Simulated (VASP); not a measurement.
# LaGe (Cmcm) in VASP: notebook

LaGe is run at these levels: PBEsol; tasks: relaxation of shape and atoms at fixed volume.

Program: VASP 6.6.1. These are calculated values, not measurements. Logs are shortened: lines on timing, memory, paths and dates and some standing lists are left out, and cuts for length are marked.

### Step 1. The cell of the first run

It takes space group Cmcm (No. 63, orthorhombic). Conventional cell: a = 4.590 Å, b = 11.293 Å, c = 4.088 Å, α = 90.00°, β = 90.00°, γ = 90.00°. La (site symmetry m2m) has 7 Ge at 3.15 to 3.35 Å and 8 La at 3.74 to 4.09 Å within 4.1 Å. Ge (site symmetry m2m) has 2 Ge at 2.68 Å and 7 La at 3.15 to 3.35 Å within 3.5 Å.

### Step 2. Relaxation of shape and atoms at fixed volume, PBEsol (26.49 Å³/atom)

INCAR reads:

```
SYSTEM = LaGe
ALGO     = Normal         ! electronic algorithm
EDIFF    = 1E-7           ! SCF threshold, eV
EDIFFG   = -0.01          ! ionic threshold
ENCUT    = 500            ! plane-wave cutoff, eV
GGA      = PS             ! functional
GGA_COMPAT= .FALSE.      
IBRION   = 2              ! ionic algorithm
ISIF     = 4              ! what is computed and relaxed
ISMEAR   = 0              ! smearing method
LASPH    = .TRUE.         ! aspherical terms in the spheres
LCHARG   = .FALSE.        ! write CHGCAR
LMAXMIX  = 6              ! l up to which the mixer works
LREAL    = .FALSE.        ! projectors in reciprocal space
LWAVE    = .FALSE.        ! write WAVECAR
NELM     = 200            ! most SCF steps
NELMIN   = 4            
NSW      = 60             ! ionic steps
PREC     = Accurate       ! precision mode
SIGMA    = 0.05           ! smearing width, eV
```

KPOINTS reads:

```
k-points
0
G
  8 8 8
  0 0 0
```

POSCAR reads:

```
LaGe
1.0
    2.2952398094     -5.6467005614      0.0000000000
    2.2952398094      5.6467005614      0.0000000000
    0.0000000000      0.0000000000      4.0878481673
La Ge
2 2
Direct
    0.8611178108      0.1388821892      0.2500000000
    0.1388821892      0.8611178108      0.7500000000
    0.5767837913      0.4232162087      0.2500000000
    0.4232162087      0.5767837913      0.7500000000
```

Potentials or basis: VASP PAW PBE potentials, release 64 (La, Ge_d).

Run with:

```console
$ cat potpaw_PBE.64/La/POTCAR potpaw_PBE.64/Ge_d/POTCAR > POTCAR
$ mpirun -np 1 vasp_std > vasp.out
```

OUTCAR:

```text
SYSTEM = LaGe
   EDIFF = 1E-7
   EDIFFG = -0.01
   ENCUT = 500
   GGA = PS
   IBRION = 2
   ISIF = 4
   ISMEAR = 0
   LASPH = .TRUE.
   LREAL = .FALSE.
   NELM = 200
   NELMIN = 4
   NSW = 60
   PREC = Accurate

 ion  position               nearest neighbor table
   1  0.861  0.139  0.250-   4 3.15   4 3.15   4 3.15   4 3.15   3 3.21
   2  0.139  0.861  0.750-   3 3.15   3 3.15   3 3.15   3 3.15   4 3.21
   3  0.577  0.423  0.250-   4 2.68   4 2.68   2 3.15   2 3.15   2 3.15   2 3.15   1 3.21
   4  0.423  0.577  0.750-   3 2.68   3 2.68   1 3.15   1 3.15   1 3.15   1 3.15   2 3.21

  LATTYP: Found a base centered orthorhombic cell.
 ALAT       =     4.5904796188
 B/A-ratio  =     2.4601789052
 C/A-ratio  =     0.8905056784

  Lattice vectors:

 A1 = (   2.2952398094,  -5.6467005614,   0.0000000000)
 A2 = (   2.2952398094,   5.6467005614,   0.0000000000)
 A3 = (   0.0000000000,   0.0000000000,   4.0878481673)

Analysis of symmetry for initial positions (statically):
=====================================================================
 Subroutine PRICEL returns:
 Original cell was already a primitive cell.

 Routine SETGRP: Setting up the symmetry group for a
 base centered orthorhombic supercell.

 Subroutine GETGRP returns: Found  8 space group operations
 (whereof  4 operations were pure point group operations)
 out of a pool of  8 trial point group operations.

The static configuration has the point symmetry C_2h.
 The point group associated with its full space group is D_2h.

Analysis of symmetry for dynamics (positions and initial velocities):
=====================================================================
 Subroutine PRICEL returns:
 Original cell was already a primitive cell.

 Routine SETGRP: Setting up the symmetry group for a
 base centered orthorhombic supercell.

 Subroutine GETGRP returns: Found  8 space group operations
 (whereof  4 operations were pure point group operations)
 out of a pool of  8 trial point group operations.

The dynamic configuration has the point symmetry C_2h.
 The point group associated with its full space group is D_2h.

 Subroutine INISYM returns: Found  8 space group operations
 (whereof  4 operations are pure point group operations),
 and found     1 'primitive' translations

----------------------------------------------------------------------------------------

                                     Primitive cell

  volume of cell :     105.9614

  direct lattice vectors                    reciprocal lattice vectors
     2.295239809 -5.646700561  0.000000000     0.217842161 -0.088547284  0.000000000
     2.295239809  5.646700561  0.000000000     0.217842161  0.088547284  0.000000000
     0.000000000  0.000000000  4.087848167     0.000000000  0.000000000  0.244627481

  length of vectors
     6.095355036  6.095355036  4.087848167     0.235150651  0.235150651  0.244627481

  position of ions in fractional coordinates (direct lattice)
     0.861117811  0.138882189  0.250000000
     0.138882189  0.861117811  0.750000000
     0.576783791  0.423216209  0.250000000
     0.423216209  0.576783791  0.750000000

  ion indices of the primitive-cell ions
   primitive index   ion index
                 1           1
                 2           2
                 3           3
                 4           4

----------------------------------------------------------------------------------------

 KPOINTS: k-points

Automatic generation of k-mesh.
 Grid dimensions read from file:
 generate k-points for:    8    8    8

 Generating k-lattice:

  Cartesian coordinates                     Fractional coordinates (reciprocal lattice)
     0.027230270 -0.011068411  0.000000000     0.125000000  0.000000000  0.000000000
     0.027230270  0.011068411  0.000000000     0.000000000  0.125000000  0.000000000
     0.000000000  0.000000000  0.030578435     0.000000000  0.000000000  0.125000000

  Length of vectors
     0.029393831  0.029393831  0.030578435

  Shift w.r.t. Gamma in fractional coordinates (k-lattice)
     0.000000000  0.000000000  0.000000000

 Subroutine IBZKPT returns following result:
 ===========================================

 Found    105 irreducible k-points:

 Following reciprocal coordinates:
            Coordinates               Weight
  0.000000  0.000000  0.000000      1.000000
  0.125000  0.000000  0.000000      4.000000
  0.250000  0.000000  0.000000      4.000000
  0.375000  0.000000  0.000000      4.000000
  0.500000  0.000000  0.000000      2.000000
  0.125000  0.125000  0.000000      2.000000
[... 16 lines left out ...]
  0.125000  0.000000  0.125000      8.000000
  0.250000  0.000000  0.125000      8.000000
 [... further k-points ...]
   k-points           NKPTS =    105   k-points in BZ     NKDIM =    105   number of bands    NBANDS=     30
   number of dos      NEDOS =    301   number of ions     NIONS =      4
   total plane-waves  NPLWV =  69120
   dimension x,y,z NGX =    48 NGY =   48 NGZ =   30
   dimension x,y,z NGXF=    96 NGYF=   96 NGZF=   60
   ions per type =               2   2
   NGX,Y,Z   is equivalent  to a cutoff of  13.09, 13.09, 12.20 a.u.
   NGXF,Y,Z  is equivalent  to a cutoff of  26.18, 26.18, 24.40 a.u.
 SYSTEM =  LaGe
   PREC   = accura    normal or accurate (medium, high low for compatibility)
   ISTART =      0    job   : 0-new  1-cont  2-samecut
   ICHARG =      2    charge: 1-file 2-atom 10-const
   ISPIN  =      1    spin polarized calculation?
   LNONCOLLINEAR =      F non collinear calculations
   LSORBIT =      F    spin-orbit coupling
   LASPH  =      T    aspherical Exc in radial PAW
   ENCUT  =  500.0 eV  36.75 Ry    6.06 a.u.  11.11 11.11  7.45*2*pi/ulx,y,z
   NELM   =    200;   NELMIN=  4; NELMDL= -5     # of ELM steps
   EDIFF  = 0.1E-06   stopping-criterion for ELM
   LREAL  =      F    real-space projection
   EDIFFG = -.1E-01   stopping-criterion for IOM
   NSW    =     60    number of steps for IOM
   IBRION =      2    ionic relax: 0-MD 1-quasi-New 2-CG
   NFREE  =      1    steps in history (QN), initial steepest desc. (CG)
   ISIF   =      4    stress and relaxation
   ISYM   =      2    0-nonsym 1-usesym 2-fastsym
   POTIM  = 0.5000    time-step for ionic-motion
   TEBEG  =    0.0;   TEEND  =   0.0 temperature during run
   PSTRESS=    0.0 pullay stress
   NELECT =      50.0000    total number of electrons
   NUPDOWN=      -1.0000    fix difference up-down
   EMIN   =  10.00;   EMAX   =-10.00  energy-range for DOS
   EFERMI =   0.00;   METHOD = LEGACY
   ISMEAR =     0;   SIGMA  =   0.05  broadening in eV -4-tet -1-fermi 0-gaus
   EFERMI_NEDOS =   21; number of points for ismear=-14 and -15
   IALGO  =     38    algorithm
   IMIX   =      4    mixing-type and parameters
     AMIX     =   0.40;   BMIX     =  1.00
     AMIX_MAG =   1.60;   BMIX_MAG =  1.00
  volume/ion in A,a.u.               =      26.49       178.77
  Fermi-wavevector in a.u.,A,eV,Ry     =   1.274527  2.408506 22.101556  1.624419
  Thomas-Fermi vector in A             =   2.407290
   LORBIT       =      0    0 simple, 1 ext, 2 COOP (PROOUT), +10 PAW based schemes
   GGA     = PS    functional components
   LHFCALC =     F    Hartree Fock is set to
   AEXX    =    0.0000 exact exchange contribution
   IVDW    =     0    specifies the selected vdW correction
   LEPSILON=     F    determine dielectric tensor
   LRPA    =     F    only Hartree local field effects (RPA)
 conjugate gradient relaxation of ions
 non-spin polarized calculation
 Gauss-broadening in eV      SIGMA  =   0.05
  energy-cutoff  :      500.00
  volume of cell :      105.96
 maximum number of plane-waves:      2712
 NGX is ok and might be reduce to    48
   NGX = 23   NGY = 23   NGZ = 15

--------------------------------------- Ionic step        1  -------------------------------------------

 number of electron      49.9999996 magnetization

 Free energy of the ion-electron system (eV)
  ---------------------------------------------------
  ext. energy  EPLUGINS =         0.00000000
  ---------------------------------------------------
  free energy    TOTEN  =       -24.02153674 eV

  energy without entropy =      -24.01603609  energy(sigma->0) =      -24.01878641

------------------------ aborting loop because EDIFF is reached ----------------------------------------

  FORCE on cell =-STRESS in cart. coord.  units (eV):
  Direction    XX          YY          ZZ          XY          YZ          ZX
  --------------------------------------------------------------------------------------
  -------------------------------------------------------------------------------------
  Total       -0.9764474     -0.8966062     -0.8759280      0.0000000      0.0000000      0.0000000
  in kB      -14.7642655    -13.5570356    -13.2443739      0.0000000      0.0000000      0.0000000
  external PRESSURE =     -13.8552250 kB  Pullay stress =       0.0000000 kB

 VOLUME and BASIS-vectors are now :
 -----------------------------------------------------------------------------
  energy-cutoff  :      500.00
  volume of cell :      105.96
      direct lattice vectors                 reciprocal lattice vectors
     2.295239809 -5.646700561  0.000000000     0.217842161 -0.088547284  0.000000000
     2.295239809  5.646700561  0.000000000     0.217842161  0.088547284  0.000000000
     0.000000000  0.000000000  4.087848167     0.000000000  0.000000000  0.244627481
[... 39 lines left out ...]
 POSITION                                       TOTAL-FORCE (eV/Angst)
 -----------------------------------------------------------------------------------
      2.29358     -4.08137      1.02246         0.000000     -0.029232     -0.000000
      2.29358      4.08137      3.06738         0.000000      0.029232      0.000000
      2.29358     -0.86803      1.02246         0.000000     -0.011262     -0.000000
      2.29358      0.86803      3.06738         0.000000      0.011262      0.000000
 -----------------------------------------------------------------------------------
    total drift:                               -0.000000      0.000000      0.000000

  FREE ENERGIE OF THE ION-ELECTRON SYSTEM (eV)
  ---------------------------------------------------
  free  energy   TOTEN  =       -24.0217620902 eV

  energy  without entropy=      -24.0162546306  energy(sigma->0) =      -24.01900836

--------------------------------------- Ionic step        3  -------------------------------------------

 number of electron      49.9999999 magnetization

 Free energy of the ion-electron system (eV)
  ---------------------------------------------------
  ext. energy  EPLUGINS =         0.00000000
  ---------------------------------------------------
  free energy    TOTEN  =       -24.02189802 eV

  energy without entropy =      -24.01637852  energy(sigma->0) =      -24.01913827

 E-fermi :   7.6868     XC(G=0): -10.4733

 val. band max:        7.6852432568   @ k =   0.2500   0.2500   0.2500
 cond. band min:       7.6961097169   @ k =  -0.2500   0.2500   0.1250
 fundamental gap:      0.0108664601
 Fermi energy:         7.6868185288

 k-point     1 :       0.0000    0.0000    0.0000
  band No.  band energies     occupation
      1     -24.9085      2.00000
      2     -24.7689      2.00000
      3     -16.4510      2.00000
      4     -16.4058      2.00000
      5     -16.3536      2.00000
      6     -16.3449      2.00000
[... 781 lines left out ...]
     29       9.4555      0.00000
     30       9.5740      0.00000

 [... further k-points ...]
[... 5 lines left out ...]
  --------------------------------------------------------------------------------------
  -------------------------------------------------------------------------------------
  Total       -0.8557414     -0.9240826     -0.8840015      0.0000000      0.0000000      0.0000000
  in kB      -12.9391447    -13.9724893    -13.3664483      0.0000000      0.0000000      0.0000000
  external PRESSURE =     -13.4260274 kB  Pullay stress =       0.0000000 kB

 VOLUME and BASIS-vectors are now :
 -----------------------------------------------------------------------------
  energy-cutoff  :      500.00
  volume of cell :      105.96
      direct lattice vectors                 reciprocal lattice vectors
     2.290936307 -5.650180365 -0.000000000     0.218251375 -0.088492750  0.000000000
     2.290936307  5.650180365  0.000000000     0.218251375  0.088492750  0.000000000
     0.000000000  0.000000000  4.093004819     0.000000000 -0.000000000  0.244319282

 POSITION                                       TOTAL-FORCE (eV/Angst)
 -----------------------------------------------------------------------------------
      2.29094     -4.08633      1.02325         0.000000     -0.004217     -0.000000
      2.29094      4.08633      3.06975         0.000000      0.004217      0.000000
      2.29094     -0.86942      1.02325         0.000000     -0.007418     -0.000000
      2.29094      0.86942      3.06975         0.000000      0.007418      0.000000
 -----------------------------------------------------------------------------------
    total drift:                                0.000000      0.000000      0.000000

  FREE ENERGIE OF THE ION-ELECTRON SYSTEM (eV)
  ---------------------------------------------------
  free  energy   TOTEN  =       -24.0218980234 eV

  energy  without entropy=      -24.0163785168  energy(sigma->0) =      -24.01913827

 reached required accuracy - stopping structural energy minimisation
```

Wall time 12 min (1 thread of Oxide Virtual Turin-like, shared host); peak memory 0.45 GiB.

What came out:

| Item | Value |
| --- | --- |
| Free energy | -24.0219 eV |
| Energy gained by relaxing | 0.1 meV/atom |
| Ionic steps | 3 |
| Pressure after relaxing | -1.3 GPa |
| Largest force after relaxing | 0.007 eV/Å |
| Band gap on the k mesh | zero (bands 25 and 26 overlap by 1.01 eV) |

Forces in eV/Å, atoms in the order of the input:
```
La   0.000 -0.004  0.000
La   0.000  0.004  0.000
Ge   0.000 -0.007  0.000
Ge   0.000  0.007  0.000
```

Stress tensor (GPa, compression positive):
```
-1.29  0.00  0.00
 0.00 -1.40  0.00
 0.00  0.00 -1.34
```

The path:
```csv
step,energy change (eV),largest force (eV/Å),pressure (GPa),volume (Å³)
1,0.0000,0.0446,-1.39,105.96
2,-0.0002,0.0292,-1.38,105.96
3,-0.0004,0.0074,-1.34,105.96
```

Final structure:
```
La Ge
1.0
     2.29094   -5.65018    0.00000
     2.29094    5.65018    0.00000
     0.00000    0.00000    4.09300
La Ge
2 2
Direct
  0.86161 0.13839 0.25000
  0.13839 0.86161 0.75000
  0.57694 0.42306 0.25000
  0.42306 0.57694 0.75000
```

Caveat: the PAW data sets were made with another functional, which shifts forces and pressure a little; spin-orbit coupling is left out, which moves the levels of the heavy elements.

[end of part 1 of 2]
